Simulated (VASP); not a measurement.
Sc3GeB: single point with r2SCAN

Crystal: Sc3GeB.

```
Sc Ge B
1.0
     4.49952   -0.09024    0.02414
    -0.09024    4.38255   -0.09043
     0.02414   -0.09043    4.46199
Sc Ge B
3 1 1
Direct
  0.99123 0.47833 0.47420
  0.51522 0.00882 0.48514
  0.47707 0.50447 0.03782
  0.00729 0.96544 0.98715
  0.50513 0.52233 0.50553
```

The cell was built by a generator and needn't be a form met in nature.

```yaml
Program: VASP 6.6.1
Task: single point
Functional: r2SCAN
Potentials_or_basis: VASP PAW PBE potentials, release 64 (Sc_sv, Ge_d, B)
Cutoff: 520 eV
k_mesh: 4 × 4 × 4, shifted
Occupations: fermi-dirac, width 0.0335 eV
Spin: no spin polarisation
```

```
Pressure                                              : 9.8 GPa
Largest force                                         : 3.297 eV/Å
Band gap on the k mesh                                : 0.07 eV, direct
Valence electrons inside the program's atomic spheres : Sc 9.55, 9.62; Ge 12.32; B 2.05
```

Forces in eV/Å, atoms in the order of the input:
```
Sc   0.625  0.572  1.023
Sc  -0.416  0.115  0.893
Sc   0.290 -0.034 -3.284
Ge  -0.086  0.522  0.238
B   -0.413 -1.175  1.130
```

Stress tensor (GPa, compression positive):
```
 6.51  2.74 -0.65
 2.74 12.77  2.41
-0.65  2.41  9.97
```

Levels at points of the mesh, in eV from the valence-band top:
| k point | band 23 | band 24 | band 25 | band 26 | band 27 | band 28 |
| --- | --- | --- | --- | --- | --- | --- |
| (0.12, 0.12, 0.00) | -0.44 | -0.24 | -0.12 | 0.16 | 0.39 | 1.39 |

Run time: 4.6 min on 1 thread of Intel(R) Xeon(R) Platinum 8488C (Sapphire Rapids) (shared host), peak memory 0.27 GiB.

Caveat: the PAW data sets were made with another functional, which shifts forces and pressure a little. A k mesh can miss the band edges.
